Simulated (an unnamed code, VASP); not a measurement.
# Tc (Tc(10-10)) in two plane-wave programs

One calculation is typed for both programs; each brings its own data sets and cutoff. How far apart do they land?

Method: plane waves, with VASP 6.6.1 beside it; single point at PBE, in the unnamed code.

In doubt: too few empty bands were carried, so the values of those runs are not to be relied on.

## 1. Starting point

The cell holds 12 atoms: 12 Tc. Cell: a = 2.745 Å, b = 4.387 Å, c = 27.677 Å, α = 90.0°, β = 90.0°, γ = 90.0°. It derives from Tc. As first built, before any earlier steps moved the atoms (in the runner's words): 12 layers of hcp Tc, cut at this functional's lattice. Vacuum lies along c.

## 2. The unnamed code: single point, PBE

The unnamed code runs on its default PAW (the set named soft_2) files.

With cell and atoms fixed, the geometry can't cause a difference; cores, projectors, grids and the points listed under the comparison can.

input.yaml

```yaml
crystal:
  lattice:
    - [2.7446112931, 0.0, 0.0]
    - [0.0, 4.3866683979, 0.0]
    - [0.0, 0.0, 27.6768165511]
  atoms:
    - { symbol: Tc, position: [0.0, 0.0, 0.2754103675] }
    - { symbol: Tc, position: [0.5, 0.0, 0.3562748126] }
    - { symbol: Tc, position: [0.5, 0.5, 0.3004865816] }
    - { symbol: Tc, position: [0.0, 0.0, 0.4431621527] }
    - { symbol: Tc, position: [0.0, 0.5, 0.3847016399] }
    - { symbol: Tc, position: [0.5, 0.0, 0.5290280116] }
    - { symbol: Tc, position: [0.5, 0.5, 0.4709719884] }
    - { symbol: Tc, position: [0.0, 0.0, 0.6152983601] }
    - { symbol: Tc, position: [0.0, 0.5, 0.5568378473] }
    - { symbol: Tc, position: [0.5, 0.0, 0.6995134184] }
    - { symbol: Tc, position: [0.5, 0.5, 0.6437251874] }
    - { symbol: Tc, position: [0.0, 0.5, 0.7245896325] }
hamiltonian:
  xc: pbe
  pseudopotentials: { kind: paw }
kpoints:
  mp_grid: { grid: [11, 7, 1] }
scf:
  occupations: { method: methfessel_paxton, width: 0.15 }
  n_extra_bands: 7
efield:
  axis: 3
  dipole_correction: true
  ramp_width: 0.04
output:
  forces: true
  eigenvalues: true
```

Command:

```console
$ dft run input.yaml --threads 4 --pin off --max-ram 9216MiB --backend cpu --events-out ev --progress --plain --runs-dir out
```

Numbers of over 12 decimals in the logs are rounded to 6 here.

Output:

```text
scf.n_extra_bands = 7 over 90 filled bands (N_el = 180.0): the run solves 97 bands
Engine: dft, aarch64-unknown-linux-gnu
Pseudopotentials: kind: paw
Pseudopotential: Tc, paw, valence charge 15, recommended cutoff 500 eV (normal), Tc.paw
Functional definition: PBE
  parameter kappa = 0.804
  parameter beta = 0.066725
  exchange = pbe_x(kappa = kappa, mu = beta*pi^2/3)
  correlation = pbe_c(beta = beta)
Crystal: 12 atoms, lattice volume = 333.221 Å³
Basis set: ecut = 500 eV, 8357 PW (Γ), exchange–correlation on 48×64×432 points (8 copies of the dense FFT grid, shifted against one another)
Bands: 97, of which v1, the nominal top of the filled ones, is band 90 counted from 1 (89 counted from 0)
Symmetry: 4 space group operations
k-points: 24 of 77
Non-local potential: Tc, projectors of the file, l = 0: 3, l = 1: 3, l = 2: 2, l = 3: 2
PAW form: soft (Blöchl's): semilocal exchange-correlation on the pseudo side does not see the compensation charge
PAW one-centre angular grid: Tc, 590 points (default); XC on 64 Gauss nodes
Initial density: superposition of atomic densities (neutral atoms: chi_scale 0, normalization atom)
Initial wavefunctions: pseudopotential atomic-orbital guess
Functional: x = pbe(κ = 0.804, μ = 0.219515), c = pbe(β = 0.066725)
SCF iter   1: F=—  HF=-64779.086467 eV  |F-HF|=—  |Δ(HF+E_count)|=         —  Δρ=5.20e-2  dr2=1.37e2  ethr=3.10e-3  p=0.000 e·Å  D=1.98e-13 V/Å  ΔV_dip=-0.00 eV  dr2_dipole=1.35e-7  V_vac-E_F(+/−)=9.22/9.22 eV  ⟨swp⟩=9.1  Hψ=12067  notcnv=0
efield: sawtooth ramp at fractional position 0.9800 (placed from the atoms, in the widest stretch of the axis that holds none; the zero of the levels goes with the place), width 0.0400; the density the first Hamiltonian is built on has a dipole p = 0.000 e·Å; the dipole correction subtracts the counter field D = 1.98e-13 V/Å, which shifts the + side's vacuum level by -0.00 eV against the − side's; the planar-averaged density in the ramp window peaks in size at 6.2e-8 e/Å³
preconditioner: auto → LDOS  [metal: Δε(μ)=0.005 eV  Ē_g=3.773 eV  σ=0.150 eV  W_gap=0.03  n_scr=68 (ndim 8)  ℏωp=18.6 eV  f_vac=0.430  D(μ)=12.23/eV (n_scr^D=82)  β→1.0]
SCF iter   2: F=—  HF=-64773.183004 eV  |F-HF|=—  |Δ(HF+E_count)|=    5.90e0  S|Δr|=    0.00e0  Δρ=2.84e-2  dr2=9.57e0  ethr=3.10e-3  p=0.000 e·Å  D=1.76e-6 V/Å  ΔV_dip=-0.00 eV  dr2_dipole=1.83e-9  V_vac-E_F(+/−)=4.02/4.02 eV  ⟨swp⟩=4.3  Hψ=5744  notcnv=0  defer=14
SCF iter   3: F=—  HF=-64772.756594 eV  |F-HF|=—  |Δ(HF+E_count)|=   4.26e-1  S|Δr|=    0.00e0  Δρ=8.51e-3  dr2=8.84e-1  ethr=3.10e-3  p=0.000 e·Å  D=1.66e-6 V/Å  ΔV_dip=-0.00 eV  dr2_dipole=1.23e-9  V_vac-E_F(+/−)=5.13/5.13 eV  ⟨swp⟩=3.2  Hψ=3968  notcnv=0  defer=10
SCF iter   4: F=—  HF=-64772.643910 eV  |F-HF|=—  |Δ(HF+E_count)|=   1.13e-1  S|Δr|=    0.00e0  Δρ=1.71e-3  dr2=1.38e-2  ethr=4.91e-4  p=0.000 e·Å  D=2.44e-6 V/Å  ΔV_dip=-0.00 eV  dr2_dipole=1.27e-8  V_vac-E_F(+/−)=4.69/4.69 eV  ⟨swp⟩=2.6  Hψ=3775  notcnv=0  defer=10
SCF iter   5: F=—  HF=-64772.640273 eV  |F-HF|=—  |Δ(HF+E_count)|=   3.64e-3  S|Δr|=    0.00e0  Δρ=6.70e-4  dr2=2.76e-3  ethr=7.68e-6  p=0.000 e·Å  D=1.60e-6 V/Å  ΔV_dip=-0.00 eV  dr2_dipole=8.10e-8  V_vac-E_F(+/−)=4.55/4.55 eV  ⟨swp⟩=3.4  Hψ=5127  notcnv=0  defer=10
SCF iter   6: F=—  HF=-64772.639940 eV  |F-HF|=—  |Δ(HF+E_count)|=   3.33e-4  S|Δr|=    0.00e0  Δρ=1.61e-4  dr2=8.88e-5  ethr=1.54e-6  p=0.000 e·Å  D=8.30e-7 V/Å  ΔV_dip=-0.00 eV  dr2_dipole=1.50e-8  V_vac-E_F(+/−)=4.50/4.50 eV  ⟨swp⟩=2.5  Hψ=3720  notcnv=0  defer=10
SCF iter   7: F=—  HF=-64772.641084 eV  |F-HF|=—  |Δ(HF+E_count)|=   1.14e-3  S|Δr|=    0.00e0  Δρ=5.04e-5  dr2=1.32e-5  ethr=4.93e-8  p=0.000 e·Å  D=5.63e-7 V/Å  ΔV_dip=-0.00 eV  dr2_dipole=1.07e-9  V_vac-E_F(+/−)=4.50/4.50 eV  ⟨swp⟩=3.2  Hψ=5152  notcnv=0  defer=10
SCF iter   8: F=—  HF=-64772.641088 eV  |F-HF|=—  |Δ(HF+E_count)|=   4.27e-6  S|Δr|=    0.00e0  Δρ=1.38e-5  dr2=9.12e-7  ethr=7.35e-9  p=0.000 e·Å  D=3.02e-7 V/Å  ΔV_dip=-0.00 eV  dr2_dipole=7.17e-12  V_vac-E_F(+/−)=4.49/4.49 eV  ⟨swp⟩=3.2  Hψ=4691  notcnv=0  defer=10
SCF iter   9: F=-64772.641088 eV  HF=-64772.641089 eV  |F-HF|=9.05e-9  |Δ(HF+E_count)|=   1.20e-7  S|Δr|=    0.00e0  Δρ=4.19e-6  dr2=8.11e-8  ethr=5.56e-11  p=0.000 e·Å  D=1.76e-7 V/Å  ΔV_dip=-0.00 eV  dr2_dipole=4.46e-13  V_vac-E_F(+/−)=4.49/4.49 eV  ⟨swp⟩=12.7  Hψ=12973  notcnv=0
WARN: the bands leave out some 1.422e-2 electrons a cell, over the threshold 1e-3 (by scf.eigensolver.empty_state_threshold): the first level above them, at 9.5007 eV, would hold 2.918e-1 of 2 at k-index 4, k = (0.0909, 0.0000, 0.0000) — raise scf.n_extra_bands (try 108 bands in all)
SCF 1 converged in 9 iterations: F = -64772.641088 eV  dr2 = 8.11e-8
  greatest PAW one-centre occupation: 0.990 electrons in one spin orbital (limit 2), on the Tc atom at site 2 (counted from 0), in its partial waves of l = 0
SCF converged after 9 iterations
Stability not checked: this state was not tested for a lower state beside it, because cold or Methfessel-Paxton smearing, or corrected tetrahedra, fill the levels in a way that the test cannot read (fill_not_monotonic; see scf.lower_state_search)
Free energy (F): -64772.641088 eV
Harris-Foulkes:  -64772.641089 eV  (|F-HF|=9.05e-9)
Internal energy: -64772.638090 eV  (E = F + TS)
E sigma→0 (E₀):  -64772.640339 eV
Entropy (-TS):   -0.002998 eV (-0.250 meV/atom)
Fermi energy:    9.429992 eV
Dipole field:    D = 0.000001 V/Å  (p = 0.000002 e·Å, saw-weighted, corrected)
Work function:   Φ+ = 4.4893 eV   Φ− = 4.4893 eV
Levels:          The Fermi level and band energies are counted from a zero that moves with the ramp; work functions are not
--- Per-component energies (eV) ---
  E_band       = -2907.110014
  E_kinetic    = 7482.855458
  E_local      = -285432.854068  (includes V_loc(G=0)·N_el)
  E_nonlocal   = 3433.522639
  E_hartree    = 138294.120627
  E_xc         = -2870.777763
  E_vxc        = -3535.072545  (∫ρ·V_xc dr)
  E_paw        = -39339.280799  (= ΣΔE_a)
  E_vpaw       = -1443.866963  (= ΣTr[D̂ρ^β])
  E_aug_tail   = -0.000346  (compensation charges beyond the density's cutoff)
  E_efield     = 0.000000  (sawtooth field / dipole correction)
  E_vefield    = 0.000000  (∫n·V_field dr)
  E_ewald      = 113659.776161
  E_smearing   = -0.002998  (= −TS)
  E_closure    = -0.000000  (closes the sum)
  Σ components = -64772.641088   (vs F -64772.641088, Δ=0.00e0)
--- Forces (eV/Å), atoms counted from 1 ---
  atom   1  Tc     0.00000000     0.00000000    -0.21239716
  atom   2  Tc     0.00000000     0.00000000     0.07949515
  atom   3  Tc     0.00000000     0.00000000    -0.09320711
  atom   4  Tc     0.00000000     0.00000000    -0.02462932
  atom   5  Tc     0.00000000     0.00000000     0.05379276
  atom   6  Tc     0.00000000     0.00000000     0.00053582
  atom   7  Tc     0.00000000     0.00000000    -0.00053572
  atom   8  Tc     0.00000000     0.00000000    -0.05379402
  atom   9  Tc     0.00000000     0.00000000     0.02462910
  atom  10  Tc     0.00000000     0.00000000     0.09320929
  atom  11  Tc     0.00000000     0.00000000    -0.07949562
  atom  12  Tc     0.00000000     0.00000000     0.21239697
  max |Σ_I F_I| component: 1.37e-7 eV/Å
--- Band table (eV; the first three rows and the last of 24) ---
  k-point 0: bands = [... 86 lower, 8.7522, 8.8125, 8.8317, 8.8959, 8.8988, 9.0090, 9.0949, 9.3550, ... 3 higher]
  k-point 1: bands = [... 86 lower, 8.9296, 8.9642, 9.0995, 9.1504, 9.3978, 9.4311, 9.4372, 9.6728, ... 3 higher]
  k-point 2: bands = [... 86 lower, 8.8464, 8.8688, 9.0492, 9.3881, 9.7212, 9.8423, 9.8809, 9.8889, ... 3 higher]
  k-point 23: bands = [... 86 lower, 9.7463, 9.8286, 9.9144, 10.0076, 10.1486, 10.2507, 10.5858, 10.7032, ... 3 higher]
```

The job ended after 54 s (4 threads of Arm Neoverse V1, shared host; peak memory 1.6 GiB).

## 3. VASP: single point, PBE

The same cell, functional, mesh and smearing now go to VASP, with its own data sets and cutoff.

Lines of VASP's logs that name or quote its potential files are left out.

INCAR

```
SYSTEM = Tc
PREC = Normal
ENCUT = 320
EDIFF = 1E-06
NELM = 120
ISMEAR = 1
SIGMA = 0.15
LREAL = .FALSE.
ALGO = Fast
GGA = PE
NBANDS = 54
LASPH = .TRUE.
LORBIT = 11
LWAVE = .FALSE.
LCHARG = .TRUE.
KPAR = 4
IDIPOL = 3
LDIPOL = .TRUE.
DIPOL = 0.5 0.5 0.5
LVHAR = .TRUE.
LVACPOTAV = .TRUE.
NEDOS = 1500
```

POSCAR

```
Tc
1.0
    2.7446112931      0.0000000000      0.0000000000
    0.0000000000      4.3866683979      0.0000000000
    0.0000000000      0.0000000000     27.6768165511
Tc
12
Direct
    0.0000000000      0.0000000000      0.2754103675
    0.5000000000      0.0000000000      0.3562748126
    0.5000000000      0.5000000000      0.3004865816
    0.0000000000      0.0000000000      0.4431621527
    0.0000000000      0.5000000000      0.3847016399
    0.5000000000      0.0000000000      0.5290280116
    0.5000000000      0.5000000000      0.4709719884
    0.0000000000      0.0000000000      0.6152983601
    0.0000000000      0.5000000000      0.5568378473
    0.5000000000      0.0000000000      0.6995134184
    0.5000000000      0.5000000000      0.6437251874
    0.0000000000      0.5000000000      0.7245896325
```

KPOINTS

```
Automatic mesh
0
Gamma
11 7 1
0 0 0
```

The projector-augmented-wave data sets are Tc (PBE family, release 64).

Command:

```console
$ mpirun -np 4 vasp_std
```

Output:

```text
[banner, memory and clock lines left out]
running    4 mpi-ranks, on    1 nodes
 distrk:  each k-point on    1 cores,    4 groups
 distr:  one band on    1 cores,    1 groups

 POSCAR found type information on POSCAR Tc
 POSCAR found :  1 types and      12 ions
 LDA part: xc-table for (Slater+PW92), standard interpolation
 POSCAR, INCAR and KPOINTS ok, starting setup
 FFT: planning ... GRIDC
 FFT: planning ... GRID_SOFT
 FFT: planning ... GRID
 WAVECAR not read
 entering main loop
       N       E                     dE             d eps       ncg     rms          rms(c)
DAV:   1     0.332266530604E+03    0.33227E+03   -0.28411E+04  2616   0.902E+02
DAV:   2    -0.928664271016E+02   -0.42513E+03   -0.39379E+03  3138   0.221E+02
DAV:   3    -0.128949873925E+03   -0.36083E+02   -0.34174E+02  3968   0.547E+01
DAV:   4    -0.130829525580E+03   -0.18797E+01   -0.17960E+01  3760   0.121E+01
DAV:   5    -0.130928336787E+03   -0.98811E-01   -0.96940E-01  4176   0.259E+00    0.541E+01
RMM:   6    -0.159085235984E+03   -0.28157E+02   -0.13750E+02  3947   0.276E+01    0.309E+01
RMM:   7    -0.231988572929E+03   -0.72903E+02   -0.29027E+02  4564   0.454E+01    0.356E+01
RMM:   8    -0.138184566169E+03    0.93804E+02   -0.34610E+01  2977   0.178E+01    0.223E+01
RMM:   9    -0.132436278384E+03    0.57483E+01   -0.16621E+01  3947   0.849E+00    0.187E+01
RMM:  10    -0.122858211147E+03    0.95781E+01   -0.91063E+00  3514   0.677E+00    0.973E+00
RMM:  11    -0.121978083035E+03    0.88013E+00   -0.23890E+00  3837   0.366E+00    0.720E+00
RMM:  12    -0.121780598348E+03    0.19748E+00   -0.97474E-01  3950   0.205E+00    0.614E+00
RMM:  13    -0.121119906535E+03    0.66069E+00   -0.61358E-01  3804   0.161E+00    0.414E+00
RMM:  14    -0.120709007748E+03    0.41090E+00   -0.12001E+00  4036   0.208E+00    0.167E+00
[...]
RMM:  25    -0.120659605499E+03   -0.33000E-04   -0.25025E-05  3433   0.120E-02    0.120E-02
RMM:  26    -0.120659631180E+03   -0.25681E-04   -0.14290E-05  3098   0.870E-03    0.507E-03
RMM:  27    -0.120659675322E+03   -0.44142E-04   -0.72299E-06  2647   0.601E-03    0.767E-03
RMM:  28    -0.120659706988E+03   -0.31665E-04   -0.31413E-06  2204   0.470E-03    0.297E-03
RMM:  29    -0.120659724928E+03   -0.17941E-04   -0.93421E-07  1807   0.239E-03    0.220E-03
RMM:  30    -0.120659732387E+03   -0.74584E-05   -0.48501E-07  1620   0.169E-03    0.109E-03
RMM:  31    -0.120659739085E+03   -0.66985E-05   -0.72623E-07  1637   0.175E-03    0.789E-04
RMM:  32    -0.120659739360E+03   -0.27436E-06   -0.13143E-07   946   0.101E-03
|                                                                             |
|           W    W    AA    RRRRR   N    N  II  N    N   GGGG   !!!           |
|           W    W   A  A   R    R  NN   N  II  NN   N  G    G  !!!           |
|           W    W  A    A  R    R  N N  N  II  N N  N  G       !!!           |
|           W WW W  AAAAAA  RRRRR   N  N N  II  N  N N  G  GGG   !            |
|           WW  WW  A    A  R   R   N   NN  II  N   NN  G    G                |
|           W    W  A    A  R    R  N    N  II  N    N   GGGG   !!!           |
|                                                                             |
|     Did not find any points to average over, which means that no vacuum     |
|     field-free region was found. Please increase the size of  your cell     |
|     in the dimension of the dipole correction to obtain accurate            |
|     workfunction values.                                                    |
|                                                                             |

   1 F= -.12065974E+03 E0= -.12065866E+03  d E =-.324628E-02
```

(Continued in part 2 of 2.)

[Lines on the potential files, build, host, timing and source positions are cut from VASP's logs without a mark.]

[Logs are printed without paths, hosts, clocks, repeated set-up lines and the standing remarks that a program may print on its own settings, such as how far it seeks lower states.]

[Hosts, paths, dates, database ids (printed as entryN), source tags and the programs' standing remarks are cut or masked in the printed files.]

[The remark on too few empty bands rests on warnings of the unnamed-code runs; the VASP runs of these pairs gave none.]
